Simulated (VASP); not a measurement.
All values below come from PBEsol GGA, VASP's PBE PAW potentials (set 64) (plane waves; VASP).

A VASP calculation is set up with these files.

File POSCAR:
```
TlBr
1
    3.9104678260    -0.0000000000    -0.0000000000
   -0.0000000000     3.9104678260    -0.0000000000
    0.0000000000    -0.0000000000     3.9104678260
Tl Br
1 1
Direct
  0.0000000000   0.0000000000   0.0000000000
  0.5000000000   0.5000000000   0.5000000000
```

### INCAR
```
SYSTEM = TlBr
PREC = Accurate; ENCUT = 480; LREAL = .FALSE.
LASPH = .TRUE.
EDIFF = 1E-7; NELM = 100; ALGO = Normal
LMAXMIX = 4
ISMEAR = 0; SIGMA = 0.05
GGA = PS
IBRION = 2; NSW = 40; ISIF = 3
EDIFFG = -0.01; PSTRESS = 100
LWAVE = .FALSE.; LCHARG = .FALSE.
```

KPOINTS:
```
Automatic mesh
0
Gamma
6 6 6
0 0 0
```

POTCAR, in this order: Tl_d Br (PBE.64 set). Program: vasp_std.

Energy and stress use the plane-wave basis of the starting cell. Unless said otherwise, spin-orbit coupling is left out, though it shifts the bands of the heavy elements here.

Question: Predict the energy per atom (σ→0), volume per atom, band gap (on the k-mesh).

Answer: 
```yaml
energy per atom (σ→0): -2.871 eV/atom
band gap (on the k-mesh): 0.57 eV
volume_per_atom: 24.24 Å³/atom
```

### OSZICAR
```
...
DAV:   3    -0.574525873724E+01    0.12693E+00   -0.43584E-01   560   0.579E+00    0.168E+00
DAV:   4    -0.574286722259E+01    0.23915E-02   -0.83683E-03   578   0.781E-01    0.367E-01
DAV:   5    -0.574233497710E+01    0.53225E-03   -0.35185E-03   596   0.553E-01    0.669E-02
DAV:   6    -0.574229834694E+01    0.36630E-04   -0.94410E-05   560   0.874E-02    0.256E-02
DAV:   7    -0.574229709104E+01    0.12559E-05   -0.52094E-06   602   0.212E-02    0.112E-02
DAV:   8    -0.574229719208E+01   -0.10104E-06   -0.58137E-07   572   0.740E-03    0.142E-03
DAV:   9    -0.574229719794E+01   -0.58658E-08   -0.52387E-08   286   0.177E-03
   3 F= -.27159963E+01 E0= -.27159963E+01  d E =-.417642E+00
```

The compound is TlBr in the CsCl type structure. This run relaxes it under an external pressure of 10 GPa. Symmetry was kept, so distortions that lower it aren't found.
